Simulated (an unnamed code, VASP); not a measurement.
## InP in two plane-wave programs

Wanted: the spread between two codes on one cell, functional and k mesh. The cell is taken from a series of runs on this material, whose earlier steps may have relaxed, scaled, displaced or heated it; both programs get it as it stands.

Method: plane waves, with VASP 6.6.1 beside it; LDA, in the unnamed code.

## 1. Starting point

It takes space group F-43m (No. 216, cubic). Conventional cell: a = 5.827 Å, b = 5.827 Å, c = 5.827 Å, α = 90.00°, β = 90.00°, γ = 90.00°. Nearest to In lie 4 P at 2.52 Å. Nearest to P lie 4 In at 2.52 Å. It derives from GaP. Farther neighbours are not listed.

## 2. The unnamed code: G0W0 gap, LDA

The unnamed code runs on its PAW soft_1 files.

Quasiparticle shifts depend on high empty states and on the cores, so they are the hardest test of two PAW sets.

input.yaml reads:

```yaml
crystal:
  lattice:
    - [0.0, 5.8269020153, -5.8269020153]
    - [5.8269020153, 5.8269020153, 0.0]
    - [5.8269020153, 0.0, -5.8269020153]
  atoms:
    - { symbol: In, position: [0.0, 0.0, 0.0] }
    - { symbol: In, position: [0.0, 0.5, 0.0] }
    - { symbol: In, position: [0.5, 0.5, 0.0] }
    - { symbol: In, position: [0.5, 0.0, 0.0] }
    - { symbol: In, position: [0.0, 0.5, 0.5] }
    - { symbol: In, position: [0.0, 0.0, 0.5] }
    - { symbol: In, position: [0.5, 0.0, 0.5] }
    - { symbol: In, position: [0.5, 0.5, 0.5] }
    - { symbol: P, position: [0.875, 0.375, 0.875] }
    - { symbol: P, position: [0.875, 0.875, 0.875] }
    - { symbol: P, position: [0.375, 0.875, 0.875] }
    - { symbol: P, position: [0.375, 0.375, 0.875] }
    - { symbol: P, position: [0.875, 0.875, 0.375] }
    - { symbol: P, position: [0.875, 0.375, 0.375] }
    - { symbol: P, position: [0.375, 0.375, 0.375] }
    - { symbol: P, position: [0.375, 0.875, 0.375] }
kpoints:
  mp_grid: { grid: [2, 2, 2] }
hamiltonian:
  xc: lda
  pseudopotentials: { kind: paw, paw: { folder: soft_1 }, xc_functional: pbe }
scf:
  occupations: { method: fixed }
gw:
  n_empty_bands: 280
  ecut_chi: 46
  qp_bands: [v4, c4]
  qp_kpoints: band_edges
  screening: { model: contour_deformation }
```

Run with:

```bash
> dft run input.yaml --threads 4 --pin off --max-ram 17510MiB --backend cpu --events-out ev --progress --plain --runs-dir out
```

Numbers of over 12 decimals in the logs are rounded to 6 here.

Output:

```text
Engine: dft, aarch64-unknown-linux-gnu
Pseudopotentials: kind: paw
Pseudopotential: In, paw, valence charge 13, recommended cutoff 420 eV (normal), soft_1/In.paw
Pseudopotential: P, paw, valence charge 5, recommended cutoff 420 eV (normal), soft_1/P.paw
Functional definition: SPW92
  exchange = slater_x
  correlation = pw_c
Crystal: 16 atoms, lattice volume = 395.679 Å³
Basis set: ecut = 420 eV, 7799 PW (Γ)
Bands: 88, of which v1, the nominal top of the filled ones, is band 72 counted from 1 (71 counted from 0)
Symmetry: 192 space group operations
Space group: F-43m (ITA 216), of the structure as read, at distance tolerance 7.3e-5 Å
k-points: 3 of 8
Non-local potential: In, projectors of the file, l = 0: 2, l = 1: 2, l = 2: 2, l = 3: 1
Non-local potential: P, projectors of the file, l = 0: 2, l = 1: 2, l = 2: 1
PAW form: soft (Blöchl's): semilocal exchange-correlation on the pseudo side does not see the compensation charge
PAW frozen core: In, regenerated for the run's functional, and the local potential with it (the file was generated under x = pbe(κ = 0.804, μ = 0.219515), c = pbe(β = 0.066725))
PAW frozen core: P, regenerated for the run's functional, and the local potential with it (the file was generated under x = pbe(κ = 0.804, μ = 0.219515), c = pbe(β = 0.066725))
PAW one-centre angular grid: In, 590 points (default); XC on 64 Gauss nodes
PAW one-centre angular grid: P, 110 points (default); XC on 64 Gauss nodes
Initial density: superposition of atomic densities (chi_scale 0.1, normalization cell, long waves kept (reshape's long-wave potential 0.00 eV rms))
Initial wavefunctions: pseudopotential atomic-orbital guess
Functional: x = slater, c = lda
SCF iter   1: F=—  HF=-49470.167182 eV  |F-HF|=—  |Δ(HF+E_count)|=         —  Δρ=3.43e-2  dr2=6.98e0  ethr=3.10e-3  ⟨swp⟩=6.7  Hψ=1011  notcnv=0  defer=34
preconditioner: auto → Resta (q_TF=auto, 2.305 Å⁻¹)  ε∞=3.9  [insulator: Δε(μ)=0.905 eV  Ē_g=13.075 eV  n_scr=64 (ndim 8)  ℏωp=22.4 eV  f_vac=0.000  ε∞_Penn≈3.9]
SCF iter   2: F=—  HF=-49468.198405 eV  |F-HF|=—  |Δ(HF+E_count)|=    1.97e0  Δρ=1.81e-2  dr2=1.42e0  ethr=3.10e-3  ⟨swp⟩=3.7  Hψ=464  notcnv=0  defer=39
SCF iter   3: F=—  HF=-49467.853715 eV  |F-HF|=—  |Δ(HF+E_count)|=   3.45e-1  Δρ=4.25e-3  dr2=8.74e-2  ethr=9.85e-4  ⟨swp⟩=2.0  Hψ=321  notcnv=0  defer=39
SCF iter   4: F=—  HF=-49467.840589 eV  |F-HF|=—  |Δ(HF+E_count)|=   1.31e-2  Δρ=8.62e-4  dr2=4.71e-3  ethr=6.07e-5  ⟨swp⟩=2.7  Hψ=429  notcnv=0  defer=39
SCF iter   5: F=—  HF=-49467.841338 eV  |F-HF|=—  |Δ(HF+E_count)|=   7.49e-4  Δρ=3.37e-4  dr2=4.15e-4  ethr=3.27e-6  ⟨swp⟩=2.3  Hψ=442  notcnv=0  defer=39
SCF iter   6: F=—  HF=-49467.841502 eV  |F-HF|=—  |Δ(HF+E_count)|=   1.64e-4  Δρ=2.73e-5  dr2=1.53e-6  ethr=2.88e-7  ⟨swp⟩=2.7  Hψ=477  notcnv=0  defer=36
SCF iter   7: F=-49467.841504 eV  HF=-49467.841504 eV  |F-HF|=3.90e-8  |Δ(HF+E_count)|=   1.68e-6  Δρ=3.28e-6  dr2=5.06e-8  ethr=6.94e-11  ⟨swp⟩=14.3  Hψ=1130  notcnv=0
SCF 1 converged in 7 iterations: F = -49467.841504 eV  dr2 = 5.06e-8
  greatest PAW one-centre occupation: 0.982 electrons in one spin orbital (limit 2), on the In atom at site 7 (counted from 0), in its partial waves of l = 2
NSCF: frozen V_eff on 3 k-points
G₀W₀ screening: q 1/3
[... further progress lines ...]
NSCF: frozen V_eff on 1 k-points
NSCF: frozen V_eff on 1 k-points
SCF converged after 7 iterations
Free energy (F): -49467.841504 eV
Harris-Foulkes:  -49467.841504 eV  (|F-HF|=3.90e-8)
Internal energy: -49467.841504 eV  (E = F + TS)
E sigma→0 (E₀):  -49467.841504 eV
Fermi energy:    7.047608 eV
--- Per-component energies (eV) ---
  E_band       = -422.359581
  E_kinetic    = 2317.126358
  E_local      = -10605.350206  (includes V_loc(G=0)·N_el)
  E_nonlocal   = 2911.495234
  E_hartree    = 4237.190542
  E_xc         = -1712.946585
  E_vxc        = -1214.158591  (∫ρ·V_xc dr)
  E_paw        = -36795.759395  (= ΣΔE_a)
  E_vpaw       = -2305.847550  (= ΣTr[D̂ρ^β])
  E_aug_tail   = 0.000677  (compensation charges beyond the density's cutoff)
  E_ewald      = -9822.813217
  E_core_change = 3.215090  (= ΣΔE_core)
  E_smearing   = -0.000000  (= −TS)
  E_closure    = -0.000000  (closes the sum)
  Σ components = -49467.841504   (vs F -49467.841504, Δ=0.00e0)
--- Band table (eV) ---
  k-point 0: bands = [... 68 lower, 6.0242, 7.0476, 7.0476, 7.0476, 7.6016, 8.3673, 8.3673, 8.3673, ... 12 higher]
  k-point 1: bands = [... 68 lower, 6.4566, 6.4566, 6.4566, 6.4566, 8.6765, 8.6765, 9.4179, 9.4179, ... 12 higher]
  k-point 2: bands = [... 68 lower, 5.9651, 5.9651, 5.9651, 5.9651, 9.3153, 9.3153, 9.9144, 9.9144, ... 12 higher]
--- G₀W₀: contour deformation, 7 samples at zero and on the imaginary axis and 2 off it, 8 q-points, 280 empty bands' worth ---
  eigenvalues of the whole cell's RPA ε∞ on this k-mesh (on a slab, of 1 + 4πα/V) = 79.4527, 79.4527, 79.4527; static W/v taken at q = 0 is 0.012586
  bands read: the sum over 352 bands ends inside a degenerate multiplet in 2 slots, whose members it reads at an even weight; the widest, k=0: bands 348 to 355 (counted from 1) at 5/8 each
  gw.qp_kpoints: band_edges: 3 of 3 stored k-points solved, in 1 pass; an edge of the gap read off the rows below is read off those points alone
  `?` marks the rows in doubt; gw_qp.tsv's column doubts and the gw_qp event give each row's grounds
    ik  band        ε_KS         Σx   Σc(E_QP)       V_xc       Z   E_QP_lin       E_QP  E_QP is
     0    69      6.0242   -16.3652     2.1365   -14.3886  0.7350     6.1832     6.1842  root
     0    70      7.0476   -17.0180     1.8394   -15.4115  0.7412     7.2786     7.2805  root
     0    71      7.0476   -17.0180     1.8394   -15.4115  0.7412     7.2786     7.2805  root
     0    72      7.0476   -17.0180     1.8394   -15.4115  0.7412     7.2786     7.2805  root
     0    73      7.6016   -10.0861    -3.6676   -14.6032  0.7582     8.5209     8.4510  root ?
     0    74      8.3673    -8.8990    -3.7288   -13.3959  0.7600     9.1852     9.1354  root
     0    75      8.3673    -8.8990    -3.7288   -13.3959  0.7600     9.1852     9.1354  root
     0    76      8.3673    -8.8990    -3.7288   -13.3959  0.7600     9.1852     9.1354  root
     1    69      6.4566   -16.5339     1.9695   -14.7569  0.7382     6.6477     6.6490  root
     1    70      6.4566   -16.5339     1.9695   -14.7569  0.7382     6.6477     6.6490  root
     1    71      6.4566   -16.5339     1.9695   -14.7569  0.7382     6.6477     6.6490  root
     1    72      6.4566   -16.5339     1.9695   -14.7569  0.7382     6.6477     6.6490  root
     1    73      8.6765    -8.8793    -3.7956   -13.4580  0.7570     9.5134     9.4597  root
     1    74      8.6765    -8.8793    -3.7956   -13.4580  0.7570     9.5134     9.4597  root
     1    75      9.4179    -7.4763    -3.8412   -11.9197  0.7586    10.0451    10.0202  root
     1    76      9.4179    -7.4763    -3.8412   -11.9197  0.7586    10.0451    10.0202  root
     2    69      5.9651   -16.2568     2.1045   -14.3082  0.7345     6.1200     6.1209  root
     2    70      5.9651   -16.2568     2.1045   -14.3082  0.7345     6.1200     6.1209  root
     2    71      5.9651   -16.2568     2.1045   -14.3082  0.7345     6.1200     6.1209  root
     2    72      5.9651   -16.2568     2.1045   -14.3082  0.7345     6.1200     6.1209  root
     2    73      9.3153    -6.9240    -3.8092   -11.3361  0.7621     9.9428     9.9181  root
     2    74      9.3153    -6.9240    -3.8092   -11.3361  0.7621     9.9428     9.9181  root
     2    75      9.9144    -8.3775    -4.0686   -13.2165  0.7488    10.7357    10.6848  root
     2    76      9.9144    -8.3775    -4.0686   -13.2165  0.7488    10.7357    10.6848  root
```

Elapsed: 48 s, on 4 threads of Arm Neoverse V1, shared host; peak memory 1.8 GiB.

## 3. VASP: G0W0 gap, LDA

The same cell, functional (in two slightly different forms) and mesh now go to VASP, with its own data sets.

Lines of VASP's logs that name or quote its potential files are left out.

The run reads the wave functions of an earlier VASP run, which isn't shown here.

INCAR reads:

```
SYSTEM = InP
PREC = Accurate
ENCUT = 300
ISMEAR = 0
SIGMA = 0.01
LREAL = .FALSE.
GGA = CA
NBANDS = 352
ALGO = EVGW0
NELMGW = 1
ENCUTGW = 46
NOMEGA = 64
PRECFOCK = Fast
NBANDSGW = 80
LWAVE = .FALSE.
LCHARG = .FALSE.
```

POSCAR reads:

```
InP
1.0
    0.0000000000      5.8269020153     -5.8269020153
    5.8269020153      5.8269020153      0.0000000000
    5.8269020153      0.0000000000     -5.8269020153
In P
8 8
Direct
    0.0000000000      0.0000000000      0.0000000000
    0.0000000000      0.5000000000      0.0000000000
    0.5000000000      0.5000000000      0.0000000000
    0.5000000000      0.0000000000      0.0000000000
    0.0000000000      0.5000000000      0.5000000000
    0.0000000000      0.0000000000      0.5000000000
    0.5000000000      0.0000000000      0.5000000000
    0.5000000000      0.5000000000      0.5000000000
    0.8750000000      0.3750000000      0.8750000000
    0.8750000000      0.8750000000      0.8750000000
    0.3750000000      0.8750000000      0.8750000000
    0.3750000000      0.3750000000      0.8750000000
    0.8750000000      0.8750000000      0.3750000000
    0.8750000000      0.3750000000      0.3750000000
    0.3750000000      0.3750000000      0.3750000000
    0.3750000000      0.8750000000      0.3750000000
```

KPOINTS reads:

```
Automatic mesh
0
Gamma
2 2 2
0 0 0
```

PAW data sets: In_d_GW and P_GW (LDA family, release 64).

Run with:

```bash
> export OMP_NUM_THREADS=3
> mpirun -np 1 vasp_std
```

Output:

```text
[banner, memory and clock lines left out]
running    1 mpi-ranks, on    1 nodes
 distrk:  each k-point on    1 cores,    1 groups
 distr:  one band on    1 cores,    1 groups
 Offloading initialized ...    1 GPUs detected
 POSCAR found type information on POSCAR InP
 POSCAR found :  2 types and      16 ions
|                                                                             |
|           W    W    AA    RRRRR   N    N  II  N    N   GGGG   !!!           |
|           W    W   A  A   R    R  NN   N  II  NN   N  G    G  !!!           |
|           W    W  A    A  R    R  N N  N  II  N N  N  G       !!!           |
|           W WW W  AAAAAA  RRRRR   N  N N  II  N  N N  G  GGG   !            |
|           WW  WW  A    A  R   R   N   NN  II  N   NN  G    G                |
|           W    W  A    A  R    R  N    N  II  N    N   GGGG   !!!           |
|                                                                             |
|     The default for ENCUTGWSOFT is different in this version of VASP.       |
|     please manually set ENCUTGWSOFT =46 in the INCAR file.                  |
|                                                                             |

 LDA part: xc-table for (Slater(with rela. corr.)+CA(PZ))
 , standard interpolation
 found WAVECAR, reading the header
 POSCAR, INCAR and KPOINTS ok, starting setup
 FFT: planning ... GRIDC
 FFT: planning ... GRID_SOFT
 FFT: planning ... GRID
 reading WAVECAR
 the WAVECAR file was read successfully
 initial charge from wavefunction

 The Fermi energy was updated, please check that it is located mid-gap
 values below the HOMO (VB) or above the LUMO (CB) will cause erroneous energies
 E-fermi :   4.2383

 calculate exact exchange contribution
 the WAVEDER file was read successfully
energies w=
    0.000    0.000    0.254    0.000    0.508    0.000    0.760    0.000
    1.011    0.000    1.260    0.000    1.506    0.000    1.749    0.000
    1.989    0.000    2.225    0.000    2.459    0.000    2.689    0.000
    2.916    0.000    3.140    0.000    3.361    0.000    3.579    0.000
    3.795    0.000    4.010    0.000    4.223    0.000    4.434    0.000
    4.645    0.000    4.856    0.000    5.067    0.000    5.279    0.000
    5.492    0.000    5.707    0.000    5.925    0.000    6.145    0.000
    6.370    0.000    6.599    0.000    6.834    0.000    7.075    0.000
    7.324    0.000    7.581    0.000    7.848    0.000    8.127    0.000
    8.418    0.000    8.724    0.000    9.046    0.000    9.387    0.000
    9.751    0.000   10.140    0.000   10.558    0.000   11.010    0.000
   11.501    0.000   12.037    0.000   12.628    0.000   13.283    0.000
   14.015    0.000   14.839    0.000   15.776    0.000   16.852    0.000
   18.102    0.000   19.574    0.000   21.331    0.000   23.469    0.000
   26.125    0.000   29.511    0.000   33.974    0.000   40.115    0.000
   49.087    0.000   63.400    0.000   89.779    0.000  154.354    0.000
 responsefunction array rank=     286
 LDA part: xc-table for (Slater(with rela. corr.)+CA(PZ))
 , standard interpolation

 allocating  64 responsefunctions rank=   286
 shmem allocating  64 responsefunctions rank=   286
 response function shared by NCSHMEM nodes    1
 Doing            64  frequencies on each core in blocks of            64
NQ=   1    0.0000    0.0000    0.0000,
|.........|.........|.........|.........|.........|.........|.........|.........
 performed        491000 updates of chi_q(r,r)
 total number of BLAS operations        314.92 Gflops
NQ=   2    0.5000    0.0000    0.0000,
|.........|.........|.........|.........|.........|.........|.........|.........
 performed       1264000 updates of chi_q(r,r)
 total number of BLAS operations        772.51 Gflops
NQ=   3    0.5000    0.5000    0.0000,
|.........|.........|.........|.........|.........|.........|.........|.........
 performed       1980000 updates of chi_q(r,r)
 total number of BLAS operations       1241.56 Gflops
 resolving degeneracies of screened two electron integrals

 calculate QP shifts <psi_nk| G(iteration)W_0 |psi_nk>: iteration 1
 entering main loop
```

Hardware: 1 × NVIDIA H100 80GB HBM3 (shared with other runs) with 1 MPI rank × 3 threads of AMD EPYC 7R13 (Zen 3), shared host.

(Continued in part 2 of 2.)

[Lines on the potential files, build, host, timing and source positions are cut from VASP's logs without a mark.]

[Logs are printed without paths, hosts, clocks, repeated set-up lines and the standing remarks that a program may print on its own settings, such as how far it seeks lower states.]

[Hosts, paths, dates, database ids (printed as entryN), source tags and the programs' standing remarks are cut or masked in the printed files.]

[VASP runs that did not converge can be left out without a line of their own.]
